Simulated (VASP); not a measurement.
# RhN (P6_3/mmc) in VASP: single point with PBE

Aim: the single point of RhN with PBE.

Everything below comes from runs of VASP 6.6.1. Logs are shortened: lines on timing, memory, paths and dates and some standing lists are left out, and cuts for length are marked.

### Step 1. The crystal as given

It takes space group P6_3/mmc (No. 194, hexagonal). The conventional cell has a = 3.012 Å, b = 3.012 Å, c = 4.910 Å, α = 90.00°, β = 90.00°, γ = 120.00°. Around Rh (site symmetry -3m) lie 6 N at 2.13 Å. Around N (site symmetry -6m2) lie 6 Rh at 2.13 Å.

The cell was built by a generator and needn't be a form met in nature.

### Step 2. Single point, PBE

Input file INCAR:

```
PREC = Accurate
ENCUT = 520
EDIFF = 1E-6
ISMEAR = 0
SIGMA = 0.1
LREAL = F
LASPH = T
NELM = 80
ALGO = Normal
ISIF = 2
LWAVE = F
LCHARG = F
GGA = PE
NBANDS = 28
```

Input file KPOINTS:

```
regular mesh
0
Gamma
  9 9 4
```

Input file POSCAR:

```
RhN
1.0
    3.0122750000      0.0000000000      0.0000000000
   -1.5061370000      2.6087060000      0.0000000000
    0.0000000000      0.0000000000      4.9100100000
Rh N
2 2
Direct
    0.0000000000      0.0000000000      0.0000000000
    0.0000000000      0.0000000000      0.5000000000
    0.3333330000      0.6666670000      0.2500000000
    0.6666670000      0.3333330000      0.7500000000
```

Potentials or basis: VASP PAW PBE potentials, release 64 (Rh_pv, N).

On the command line:

```bash
$ cat potpaw_PBE.64/Rh_pv/POTCAR potpaw_PBE.64/N/POTCAR > POTCAR
$ mpirun -np 1 vasp_std > vasp.out
```

OUTCAR:

```text
PREC = Accurate
   ENCUT = 520
   EDIFF = 1E-6
   ISMEAR = 0
   LREAL = F
   LASPH = T
   NELM = 80
   ISIF = 2
   GGA = PE

 ion  position               nearest neighbor table
   1  0.000  0.000  0.000-   3 2.13   4 2.13   3 2.13   4 2.13   4 2.13   3 2.13   2 2.46   2 2.46

   2  0.000  0.000  0.500-   3 2.13   4 2.13   3 2.13   4 2.13   4 2.13   3 2.13   1 2.46   1 2.46

   3  0.333  0.667  0.250-   1 2.13   2 2.13   1 2.13   2 2.13   1 2.13   2 2.13
   4  0.667  0.333  0.750-   1 2.13   2 2.13   1 2.13   2 2.13   1 2.13   2 2.13

  LATTYP: Found a hexagonal cell.
 ALAT       =     3.0122750000
 C/A-ratio  =     1.6300005810

  Lattice vectors:

 A1 = (   3.0122750000,   0.0000000000,   0.0000000000)
 A2 = (  -1.5061370000,   2.6087060000,   0.0000000000)
 A3 = (   0.0000000000,   0.0000000000,   4.9100100000)

Analysis of symmetry for initial positions (statically):
=====================================================================
 Subroutine PRICEL returns:
 Original cell was already a primitive cell.

 Routine SETGRP: Setting up the symmetry group for a
 hexagonal supercell.

 Subroutine GETGRP returns: Found 24 space group operations
 (whereof 12 operations were pure point group operations)
 out of a pool of 24 trial point group operations.

The static configuration has the point symmetry D_3d.
 The point group associated with its full space group is D_6h.

Analysis of symmetry for dynamics (positions and initial velocities):
=====================================================================
 Subroutine PRICEL returns:
 Original cell was already a primitive cell.

 Routine SETGRP: Setting up the symmetry group for a
 hexagonal supercell.

 Subroutine GETGRP returns: Found 24 space group operations
 (whereof 12 operations were pure point group operations)
 out of a pool of 24 trial point group operations.

The dynamic configuration has the point symmetry D_3d.
 The point group associated with its full space group is D_6h.

 Subroutine INISYM returns: Found 24 space group operations
 (whereof 12 operations are pure point group operations),
 and found     1 'primitive' translations

----------------------------------------------------------------------------------------

                                     Primitive cell

  volume of cell :      38.5835

  direct lattice vectors                    reciprocal lattice vectors
     3.012275000  0.000000000  0.000000000     0.331975002  0.191665843  0.000000000
    -1.506137000  2.608706000  0.000000000     0.000000000  0.383331813  0.000000000
     0.000000000  0.000000000  4.910010000     0.000000000  0.000000000  0.203665573

  length of vectors
     3.012275000  3.012274167  4.910010000     0.383331707  0.383331813  0.203665573

  position of ions in fractional coordinates (direct lattice)
     0.000000000  0.000000000  0.000000000
     0.000000000  0.000000000  0.500000000
     0.333333000  0.666667000  0.250000000
     0.666667000  0.333333000  0.750000000

  ion indices of the primitive-cell ions
   primitive index   ion index
                 1           1
                 2           2
                 3           3
                 4           4

----------------------------------------------------------------------------------------

 KPOINTS: regular mesh

Automatic generation of k-mesh.
 Grid dimensions read from file:
 generate k-points for:    9    9    4

 Generating k-lattice:

  Cartesian coordinates                     Fractional coordinates (reciprocal lattice)
     0.036886111  0.021296205  0.000000000     0.111111111  0.000000000  0.000000000
     0.000000000  0.042592424  0.000000000     0.000000000  0.111111111  0.000000000
     0.000000000  0.000000000  0.050916393     0.000000000  0.000000000  0.250000000

  Length of vectors
     0.042592412  0.042592424  0.050916393

  Shift w.r.t. Gamma in fractional coordinates (k-lattice)
     0.000000000  0.000000000  0.000000000

 Subroutine IBZKPT returns following result:
 ===========================================

 Found     36 irreducible k-points:

 Following reciprocal coordinates:
            Coordinates               Weight
  0.000000  0.000000  0.000000      1.000000
  0.111111  0.000000  0.000000      6.000000
  0.222222  0.000000  0.000000      6.000000
  0.333333  0.000000  0.000000      6.000000
  0.444444  0.000000  0.000000      6.000000
  0.111111  0.111111  0.000000      6.000000
[... 16 lines left out ...]
  0.333333  0.222222  0.250000     24.000000
  0.333333  0.333333  0.250000      4.000000
 [... further k-points ...]
   k-points           NKPTS =     36   k-points in BZ     NKDIM =     36   number of bands    NBANDS=     28
   number of dos      NEDOS =    301   number of ions     NIONS =      4
   total plane-waves  NPLWV =  23040
   dimension x,y,z NGX =    24 NGY =   24 NGZ =   40
   dimension x,y,z NGXF=    48 NGYF=   48 NGZF=   80
   ions per type =               2   2
   NGX,Y,Z   is equivalent  to a cutoff of  13.25, 13.25, 13.54 a.u.
   NGXF,Y,Z  is equivalent  to a cutoff of  26.49, 26.49, 27.09 a.u.
 SYSTEM =  unknown system
   PREC   = accura    normal or accurate (medium, high low for compatibility)
   ISTART =      0    job   : 0-new  1-cont  2-samecut
   ICHARG =      2    charge: 1-file 2-atom 10-const
   ISPIN  =      1    spin polarized calculation?
   LNONCOLLINEAR =      F non collinear calculations
   LSORBIT =      F    spin-orbit coupling
   LASPH  =      T    aspherical Exc in radial PAW
   ENCUT  =  520.0 eV  38.22 Ry    6.18 a.u.   5.60  5.60  9.13*2*pi/ulx,y,z
   NELM   =     80;   NELMIN=  2; NELMDL= -5     # of ELM steps
   EDIFF  = 0.1E-05   stopping-criterion for ELM
   LREAL  =      F    real-space projection
   EDIFFG = 0.1E-04   stopping-criterion for IOM
   NSW    =      0    number of steps for IOM
   IBRION =     -1    ionic relax: 0-MD 1-quasi-New 2-CG
   NFREE  =      0    steps in history (QN), initial steepest desc. (CG)
   ISIF   =      2    stress and relaxation
   ISYM   =      2    0-nonsym 1-usesym 2-fastsym
   POTIM  = 0.5000    time-step for ionic-motion
   TEBEG  =    0.0;   TEEND  =   0.0 temperature during run
   PSTRESS=    0.0 pullay stress
   NELECT =      40.0000    total number of electrons
   NUPDOWN=      -1.0000    fix difference up-down
   EMIN   =  10.00;   EMAX   =-10.00  energy-range for DOS
   EFERMI =   0.00;   METHOD = LEGACY
   ISMEAR =     0;   SIGMA  =   0.10  broadening in eV -4-tet -1-fermi 0-gaus
   EFERMI_NEDOS =   21; number of points for ismear=-14 and -15
   IALGO  =     38    algorithm
   IMIX   =      4    mixing-type and parameters
     AMIX     =   0.40;   BMIX     =  1.00
     AMIX_MAG =   1.60;   BMIX_MAG =  1.00
  volume/ion in A,a.u.               =       9.65        65.09
  Fermi-wavevector in a.u.,A,eV,Ry     =   1.656892  3.131071 37.351939  2.745290
  Thomas-Fermi vector in A             =   2.744738
   LORBIT       =      0    0 simple, 1 ext, 2 COOP (PROOUT), +10 PAW based schemes
   GGA     = PE    functional components
   LHFCALC =     F    Hartree Fock is set to
   AEXX    =    0.0000 exact exchange contribution
   IVDW    =     0    specifies the selected vdW correction
   LEPSILON=     F    determine dielectric tensor
   LRPA    =     F    only Hartree local field effects (RPA)
 non-spin polarized calculation
 Gauss-broadening in eV      SIGMA  =   0.10
  energy-cutoff  :      520.00
  volume of cell :       38.58
 maximum number of plane-waves:      1063
 NGX is ok and might be reduce to    24
   NGX = 11   NGY = 11   NGZ = 19

 number of electron      40.0000012 magnetization

 Free energy of the ion-electron system (eV)
  ---------------------------------------------------
  ext. energy  EPLUGINS =         0.00000000
  ---------------------------------------------------
  free energy    TOTEN  =       -27.97963562 eV

  energy without entropy =      -27.96555367  energy(sigma->0) =      -27.97259465

 E-fermi :  11.7178     XC(G=0): -13.8591

 val. band max:       11.7087526621   @ k =   0.3333   0.3333   0.0000
 cond. band min:      11.7537749307   @ k =   0.3333   0.0000   0.2500
 fundamental gap:      0.0450222686
 Fermi energy:        11.7178484348

 k-point     1 :       0.0000    0.0000    0.0000
  band No.  band energies     occupation
      1     -36.4516      2.00000
      2     -35.4815      2.00000
      3     -35.4815      2.00000
      4     -35.4761      2.00000
      5     -35.3756      2.00000
      6     -35.3756      2.00000
[... 20 lines left out ...]
     27      24.7408      0.00000
     28      25.6639      0.00000

 k-point     2 :       0.1111    0.0000    0.0000
  band No.  band energies     occupation
      1     -36.4467      2.00000
      2     -35.5060      2.00000
      3     -35.4873      2.00000
      4     -35.4739      2.00000
      5     -35.3967      2.00000
      6     -35.3806      2.00000
[... 20 lines left out ...]
     27      24.4853      0.00000
     28      25.1440      0.00000

 k-point     3 :       0.2222    0.0000    0.0000
  band No.  band energies     occupation
      1     -36.4342      2.00000
      2     -35.5676      2.00000
      3     -35.5020      2.00000
      4     -35.4682      2.00000
      5     -35.4497      2.00000
      6     -35.3934      2.00000
[... 20 lines left out ...]
     27      23.9382      0.00000
     28      24.0673      0.00000

 k-point     4 :       0.3333    0.0000    0.0000
  band No.  band energies     occupation
      1     -36.4200      2.00000
      2     -35.6370      2.00000
      3     -35.5186      2.00000
      4     -35.5097      2.00000
      5     -35.4617      2.00000
      6     -35.4078      2.00000
[... 578 lines left out ...]
     27      23.6253      0.00000
     28      23.8035      0.00000

 k-point    23 :       0.3333    0.2222    0.2500
  band No.  band energies     occupation
      1     -36.2725      2.00000
      2     -35.6376      2.00000
      3     -35.6004      2.00000
      4     -35.5629      2.00000
      5     -35.5457      2.00000
      6     -35.4785      2.00000
[... 20 lines left out ...]
     27      22.9609      0.00000
     28      23.7978      0.00000

 k-point    24 :       0.3333    0.3333    0.2500
  band No.  band energies     occupation
      1     -36.2702      2.00000
      2     -35.6076      2.00000
      3     -35.6076      2.00000
      4     -35.5990      2.00000
      5     -35.5188      2.00000
      6     -35.5188      2.00000
[... 20 lines left out ...]
     27      22.4793      0.00000
     28      23.6283      0.00000

 [... further k-points ...]
[... 5 lines left out ...]
  --------------------------------------------------------------------------------------
  -------------------------------------------------------------------------------------
  Total        3.5214343      3.5214324      8.8160550      0.0000007     -0.0000000     -0.0000000
  in kB      146.2271567    146.2270812    366.0856815      0.0000280     -0.0000000     -0.0000000
  external PRESSURE =     219.5133064 kB  Pullay stress =       0.0000000 kB

 VOLUME and BASIS-vectors are now :
 -----------------------------------------------------------------------------
  energy-cutoff  :      520.00
  volume of cell :       38.58
      direct lattice vectors                 reciprocal lattice vectors
     3.012275000  0.000000000  0.000000000     0.331975002  0.191665843  0.000000000
    -1.506137000  2.608706000  0.000000000     0.000000000  0.383331813  0.000000000
     0.000000000  0.000000000  4.910010000     0.000000000  0.000000000  0.203665573

 POSITION                                       TOTAL-FORCE (eV/Angst)
 -----------------------------------------------------------------------------------
      0.00000      0.00000      0.00000        -0.000000      0.000000      0.000000
      0.00000      0.00000      2.45500        -0.000000      0.000000      0.000000
     -0.00000      1.73914      1.22750         0.000000      0.000000      0.000000
      1.50614      0.86957      3.68251        -0.000000     -0.000000     -0.000000
 -----------------------------------------------------------------------------------
    total drift:                                0.000000     -0.000000      0.000000

  FREE ENERGIE OF THE ION-ELECTRON SYSTEM (eV)
  ---------------------------------------------------
  free  energy   TOTEN  =       -27.9796356197 eV

  energy  without entropy=      -27.9655536721  energy(sigma->0) =      -27.97259465
```

It took 16 s on 1 thread of Intel Xeon Platinum 8488C (Sapphire Rapids), shared host; peak memory 0.17 GiB.

What came out:

```
Free energy            : -27.9796 eV
Pressure               : 22.0 GPa
Band gap on the k mesh : none (metal or under the smearing width)
```

Stress tensor (GPa, compression positive):
```
14.62  0.00  0.00
 0.00 14.62  0.00
 0.00  0.00 36.61
```

Caveat: so large a pressure means that the cell lies far from this level's equilibrium, or that cutoff or potentials fall short.
